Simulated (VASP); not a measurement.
Ca2TiN2:

```xyz
5
Lattice="3.4289 0.0000 0.0000 -1.7145 2.9696 0.0000 0.0000 0.0000 9.2129" Properties=species:S:1:pos:R:3 pbc="T T T"
Ca    1.7145    0.9899    1.9852
Ca    0.0000    1.9797    7.2277
Ti    0.0000    0.0000    4.6064
N     1.7145    0.9899    6.0874
N     0.0000    1.9797    3.1255
```

The cell was built by a generator and needn't be a form met in nature.

| Item | Value |
| --- | --- |
| Program | VASP 6.6.1 |
| Task | relaxation of cell and atoms |
| Functional | PBE |
| Potentials or basis | VASP PAW PBE potentials, release 64 (Ca_sv, Ti_sv, N) |
| Cutoff | 520 eV |
| k mesh | 5 × 5 × 2 |
| Occupations | gaussian, width 0.15 eV |
| Spin | no spin polarisation |

At the start: pressure -8.6 GPa; volume 18.76 Å³/atom.

Q: Where does the relaxation end?

A: Over 9 steps the energy falls by 280.8 meV/atom and the volume is 15.87 Å³/atom (-15.4 %); space group P-3m1 (No. 164, to 0.05 Å).

The path:
| step | energy change (eV) | largest force (eV/Å) | pressure (GPa) | volume (Å³) |
| --- | --- | --- | --- | --- |
| 1 | 0.0000 | 2.7220 | -8.59 | 93.81 |
| 2 | -1.0108 | 1.9990 | 1.44 | 80.79 |
| 3 | -1.0593 | 1.6832 | 7.20 | 76.64 |
| 4 | -1.2177 | 1.6543 | 4.04 | 76.91 |
| 5 | -1.3264 | 0.4772 | 4.73 | 76.81 |
| 6 | -1.3749 | 0.1635 | -3.27 | 81.84 |
| 7 | -1.3989 | 0.0845 | -0.85 | 79.95 |
| 8 | -1.3989 | 0.0947 | -0.62 | 79.87 |
| 9 | -1.4038 | 0.0737 | -0.04 | 79.35 |

Final structure:
```
CELL_PARAMETERS angstrom
3.23967 0.00000 0.00000
-1.61983 2.80563 0.00000
0.00000 0.00000 8.72988
ATOMIC_POSITIONS crystal
Ca 0.66667 0.33333 0.20309
Ca 0.33333 0.66667 0.79691
Ti 0.00000 0.00000 0.50000
N 0.66667 0.33333 0.63191
N 0.33333 0.66667 0.36809
```

Caveat: the k mesh is coarse (spacing up to 0.42 Å⁻¹), so the values aren't converged; the volume moved by over 15 % at a fixed basis, so the end points are rough; the relaxation stopped at a loose force limit of 0.08 eV/Å, so its end isn't a converged minimum.

Run time: the PBE cell relaxation behind this (5 atoms in its input) took 5.3 min (wall time) on one MPI rank of Intel Xeon Platinum 8488C (Sapphire Rapids). The command was `mpirun -np 1 vasp_std > vasp.out`. The host was shared with other jobs, which can slow a run.
